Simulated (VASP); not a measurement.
A convergence study with VASP on AuAl2 (fluorite): a few settings are varied, all else stays as given below, so the limit is that of these other settings. The cell's lengths are 1 % over those of the tabulated start and one atom is moved, so it is off equilibrium.

```
Al2Au
1.0
    0.00000     3.03000     3.03000
    3.03000     0.00000     3.03000
    3.03000     3.03000     0.00000
Al Au
2 1
Cartesian
  1.51500   1.51500   1.51500
  4.54500   4.54500   4.54500
  0.06060   0.00000   0.00000
```

These are PBE GGA, VASP's PBE PAW potentials (set 64) (plane waves; VASP) values and carry that method's errors. The last row used: LREAL = Auto, 600 eV cut-off, 8×8×8 Γ-centred mesh, first-order Methfessel-Paxton smearing of 0.10 eV, potentials Al Au.

```csv
setting,E (eV/atom),pressure (GPa),largest force (eV/Å),plane waves
"ENCUT = 300, LREAL = .FALSE., PREC = Normal",-4.0064,-0.33,0.446,670
"ENCUT = 400, LREAL = .FALSE., PREC = Normal",-4.0042,-0.15,0.444,1036
"ENCUT = 500, LREAL = .FALSE., PREC = Normal",-4.0043,-0.15,0.444,1428
"ENCUT = 600, LREAL = .FALSE., PREC = Normal",-4.0042,-0.12,0.443,1880
"ENCUT = 500, LREAL = .FALSE., PREC = Accurate",-4.0043,-0.15,0.444,1428
"ENCUT = 600, LREAL = .FALSE., PREC = Accurate",-4.0042,-0.12,0.443,1880
"ENCUT = 300, LREAL = Auto, PREC = Normal",-4.0076,-0.38,0.442,670
"ENCUT = 400, LREAL = Auto, PREC = Normal",-4.0047,-0.15,0.450,1036
"ENCUT = 500, LREAL = Auto, PREC = Normal",-4.0041,-0.22,0.416,1428
"ENCUT = 600, LREAL = Auto, PREC = Normal",-4.0041,-0.04,0.436,1880
"ENCUT = 300, LREAL = Auto, PREC = Accurate",-4.0068,-0.33,0.442,670
"ENCUT = 400, LREAL = Auto, PREC = Accurate",-4.0046,-0.16,0.446,1036
"ENCUT = 500, LREAL = Auto, PREC = Accurate",-4.0046,-0.17,0.443,1428
"ENCUT = 600, LREAL = Auto, PREC = Accurate",-4.0045,-0.16,0.443,1880
```

Left out are rungs that failed or repeat a setting and relaxations that didn't move; long series are thinned to 24 rows.

The compound is AuAl2 in the fluorite structure. The cell was not relaxed at this level, it is distorted from the ideal structure. The electron count is odd and the run is not spin-polarised, which forces a metal.
